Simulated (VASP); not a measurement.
## VASP 6.6.1 run: LiF

INCAR

```
EDIFF = 1E-7
ISYM = 3
IVDW = 12
LWAVE = .FALSE.
ISIF = 2
PREC = Accurate
IBRION = -1
NSW = 0
ENCUT = 520
METAGGA = R2SCAN
SIGMA = 0.01
NELM = 120
ALGO = Normal
ISMEAR = 0
LCHARG = .FALSE.
NBANDS = 12
LREAL = .FALSE.
LASPH = .TRUE.
```

KPOINTS

```
KPOINTS created by Atomic Simulation Environment
0
Gamma
10 10 10
0 0 0
```

POSCAR

```
Li F
 1.0000000000000000
     0.0000000000000000    2.1767797081000002    2.0966475590000000
     2.1767797081000002    0.0000000000000000    2.0966475590000000
     2.1767797081000002    2.1767797081000002    0.0000000000000000
 Li  F
   1   1
Cartesian
  0.0000000000000000  0.0000000000000000  0.0000000000000000
  1.0883898540500003  1.0883898540500003  1.0483237795000000
```

The recommended PBE PAW datasets give the neutral cell 10 valence electrons.

Command

```
mpirun -np 1 vasp_std
```

Standard output (part)

```
POSCAR found type information on POSCAR LiF
 POSCAR found :  2 types and       2 ions
|     EEEEEEE  RRRRRR   RRRRRR   OOOOOOO  RRRRRR      ###     ###     ###     |
|     E        R     R  R     R  O     O  R     R     ###     ###     ###     |
|     E        R     R  R     R  O     O  R     R     ###     ###     ###     |
|     EEEEE    RRRRRR   RRRRRR   O     O  RRRRRR       #       #       #      |
|     E        R    R   R    R   O     O  R    R      ###     ###     ###     |
|     EEEEEEE  R     R  R     R  OOOOOOO  R     R     ###     ###     ###     |
|     Unsupported xc functional, please specify VDW_S6, VDW_S8, VDW_A1        |
|     and VDW_A2 in the INCAR file.                                           |
|       ---->  I REFUSE TO CONTINUE WITH THIS SICK JOB ... BYE!!! <----       |
```

VASP stopped before the first electronic step.

The run took about 1.1 s on one core of a shared host (Intel Xeon Platinum 8488C).
